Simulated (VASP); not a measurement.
All values below come from PBE GGA, VASP's PBE PAW potentials (set 64) (plane waves; VASP).

VASP ran on this input.

### KPOINTS
```
Automatic mesh
0
Gamma
7 7 1
0 0 0
```

**INCAR**
```
NELM=100   ! most electronic steps
LREAL=F
PREC=Accurate
ALGO=Normal
ISMEAR=0
LASPH=T
LMAXMIX=6   ! l cut-off of mixed one-centre charges
SIGMA=0.1
LWAVE=F
EDIFF=1E-6   ! SCF stop (eV)
ENCUT=300   ! plane-wave cut-off (eV)
ISIF=2
SYSTEM=PtSe2
GGA=PE   ! PBE
LCHARG=F
```

POSCAR:
```
PtSe2
1.0
  3.6078860000   0.0000000000   0.0000000000
 -1.8039430000   3.1245210000   0.0000000000
  0.0000000000   0.0000000000  16.9820380000
Pt Se
1 2
Cart
  0.0277446433  -0.0811188142   8.4925983295
  0.0029801138   2.1129885715   9.9630730000
  1.7732218507   1.0926512427   7.0174026525
```

POTCAR, in this order: Pt Se (PBE.64 set). Program: vasp_std.

The cell holds a wide vacuum, so values per volume refer to the whole cell.

### Question
Predict the energy per atom (σ→0), largest force.

### Answer

```
Item                            Result
---------------------  ---------------
energy per atom (σ→0)   -4.669 eV/atom
largest force          0.07023 Ry/bohr
```

File OSZICAR:
```
...
DAV:  15    -0.140063486851E+02   -0.29051E-04   -0.97450E-06   855   0.133E-02    0.308E-03
DAV:  16    -0.140063629069E+02   -0.14222E-04   -0.41767E-06   708   0.741E-03    0.169E-03
DAV:  17    -0.140063780514E+02   -0.15144E-04   -0.84784E-07   767   0.456E-03    0.133E-03
DAV:  18    -0.140063922974E+02   -0.14246E-04   -0.34475E-07   725   0.308E-03    0.705E-04
DAV:  19    -0.140064017756E+02   -0.94782E-05   -0.23944E-07   725   0.259E-03    0.722E-04
DAV:  20    -0.140064043841E+02   -0.26085E-05   -0.68148E-08   746   0.170E-03    0.192E-04
DAV:  21    -0.140064051241E+02   -0.74003E-06   -0.22978E-08   732   0.570E-04
   1 F= -.14006405E+02 E0= -.14006405E+02  d E =-.230869E-09
```

The cell is a sheet with vacuum, built from a generated structure whose atoms were then moved at random off their ideal sites and not relaxed.
